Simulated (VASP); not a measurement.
All values below come from PBE GGA, VASP's PBE PAW potentials (set 64) (plane waves; VASP).

VASP input:

File POSCAR:
```
CuAu
1.0
  2.8000000000   0.0000000000   0.0000000000
  0.0000000000   2.8000000000   0.0000000000
  0.0000000000   0.0000000000   3.6700000000
Cu Au
1 1
direct
  0.0000000000   0.0000000000   0.0000000000
  0.5000000000   0.5000000000   0.5000000000
```

**INCAR**
```
ALGO  =  Normal
EDIFF  =  1E-6
ENCUT  =  400
GGA  =  PE
ISIF  =  2
ISMEAR  =  1
KGAMMA  =  .TRUE.
KSPACING  =  0.16
LASPH  =  .TRUE.
LCHARG  =  .FALSE.
LMAXMIX  =  6
LREAL  =  .FALSE.
LWAVE  =  .FALSE.
NELM  =  100
PREC  =  Accurate
SIGMA  =  0.1
SYSTEM  =  CuAu
```

POTCAR, in this order: Cu Au (PBE.64 set). Program: vasp_std.

Output of the run:

### OSZICAR
```
       N       E                     dE             d eps       ncg     rms          rms(c)
DAV:   1     0.111691772276E+03    0.11169E+03   -0.98857E+03  6937   0.173E+03
DAV:   2    -0.450545295200E+01   -0.11620E+03   -0.11048E+03  6648   0.297E+02
DAV:   3    -0.798210431101E+01   -0.34767E+01   -0.34477E+01  8203   0.618E+01
DAV:   4    -0.801893498635E+01   -0.36831E-01   -0.36824E-01  7359   0.537E+00
DAV:   5    -0.802010822628E+01   -0.11732E-02   -0.11732E-02  9818   0.105E+00    0.118E+01
DAV:   6    -0.745504320881E+01    0.56507E+00   -0.80968E+00  6582   0.825E+01    0.554E+00
DAV:   7    -0.711116211112E+01    0.34388E+00   -0.31890E+00  8007   0.879E+01    0.604E+00
DAV:   8    -0.704174314544E+01    0.69419E-01   -0.29518E-01  8370   0.150E+01    0.279E+00
DAV:   9    -0.703534958811E+01    0.63936E-02   -0.16709E-02 10119   0.247E+00    0.140E-01
DAV:  10    -0.703505351589E+01    0.29607E-03   -0.24217E-03  9154   0.967E-01    0.708E-02
DAV:  11    -0.703504790974E+01    0.56061E-05   -0.84869E-05 10231   0.211E-01    0.323E-02
DAV:  12    -0.703504486089E+01    0.30489E-05   -0.14273E-06  5501   0.176E-02    0.344E-03
DAV:  13    -0.703504468274E+01    0.17814E-06   -0.75783E-07  4283   0.135E-02
   1 F= -.70350447E+01 E0= -.70348655E+01  d E =-.537477E-03
```

File OUTCAR:
```
------------------------ aborting loop because EDIFF is reached ----------------------------------------
  FORCE on cell =-STRESS in cart. coord.  units (eV):
  Direction    XX          YY          ZZ          XY          YZ          ZX
  --------------------------------------------------------------------------------------
  Total        1.1138957      1.1138957      1.1446433      0.0000000     -0.0000000     -0.0000000
  in kB       62.0258858     62.0258858     63.7380259      0.0000000     -0.0000000     -0.0000000
  external PRESSURE =      62.5965991 kB  Pullay stress =       0.0000000 kB
  volume of cell :       28.77
      direct lattice vectors                 reciprocal lattice vectors
     2.800000000  0.000000000  0.000000000     0.357142857  0.000000000  0.000000000
     0.000000000  2.800000000  0.000000000     0.000000000  0.357142857  0.000000000
     0.000000000  0.000000000  3.670000000     0.000000000  0.000000000  0.272479564
 POSITION                                       TOTAL-FORCE (eV/Angst)
 -----------------------------------------------------------------------------------
      0.00000      0.00000      0.00000         0.000000      0.000000      0.000000
      1.40000      1.40000      1.83500         0.000000      0.000000      0.000000
 -----------------------------------------------------------------------------------
    total drift:                                0.000000     -0.000000     -0.000000
  FREE ENERGIE OF THE ION-ELECTRON SYSTEM (eV)
  ---------------------------------------------------
  free  energy   TOTEN  =        -7.0350446827 eV

  energy  without entropy=       -7.0345072057  energy(sigma->0) =       -7.03486552
```
(Selected blocks of OUTCAR.)

### OUTCAR
```
 val. band max:        8.9615788327   @ k =   0.2667   0.2000   0.4545

 cond. band min:       8.9771641699   @ k =   0.4000   0.3333   0.2727


 Fermi energy:         8.9634664483

 k-point     1 :       0.0000    0.0000    0.0000
  band No.  band energies     occupation
      1      -0.9749      2.00000
      2       2.1979      2.00000
      3       2.3659      2.00000
      4       4.7980      2.00000
      5       4.7980      2.00000
      6       5.8706      2.00000
      7       6.0506      2.00000
      8       6.7528      2.00000
      9       7.2058      2.00000
     10       7.4350      2.00000
     11       7.4350      2.00000
     12      11.0017      0.00000
     13      17.0499      0.00000
     14      18.9813      0.00000
     15      18.9813      0.00000

 k-point     2 :       0.0667    0.0000    0.0000
  band No.  band energies     occupation
      1      -0.8697      2.00000
      2       2.2533      2.00000
      3       2.4241      2.00000
      4       4.7333      2.00000
      5       4.8226      2.00000
      6       5.8243      2.00000
      7       6.0680      2.00000
      8       6.7479      2.00000
      9       7.1604      2.00000
     10       7.2664      2.00000
     11       7.4131      2.00000
     12      11.3123      0.00000
     13      16.9134      0.00000
     14      18.4122      0.00000
     15      19.1622      0.00000

 k-point     3 :       0.1333    0.0000    0.0000
  band No.  band energies     occupation
      1      -0.5630      2.00000
      2       2.3814      2.00000
      3       2.6272      2.00000
      4       4.5465      2.00000
      5       4.8947      2.00000
      6       5.6910      2.00000
      7       6.1094      2.00000
      8       6.7426      2.00000
      9       6.9063      2.00000
     10       7.0419      2.00000
     11       7.3484      2.00000
     12      12.0961      0.00000
     13      16.0953      0.00000
     14      17.7012      0.00000
     15      19.6840      0.00000
...
```

Unless said otherwise, spin-orbit coupling is left out, though it shifts the bands of the heavy elements here.

The compound is CuAu in the L1_0 structure, a metal: the small distance between the printed "val. band max" and "cond. band min" comes from the finite k-mesh and is no band gap. The cell was not relaxed at this level. The run is one of a series of settings (KGAMMA = .TRUE., KSPACING = 0.16, KPOINTS file removed against the base run), some of them coarse on purpose.
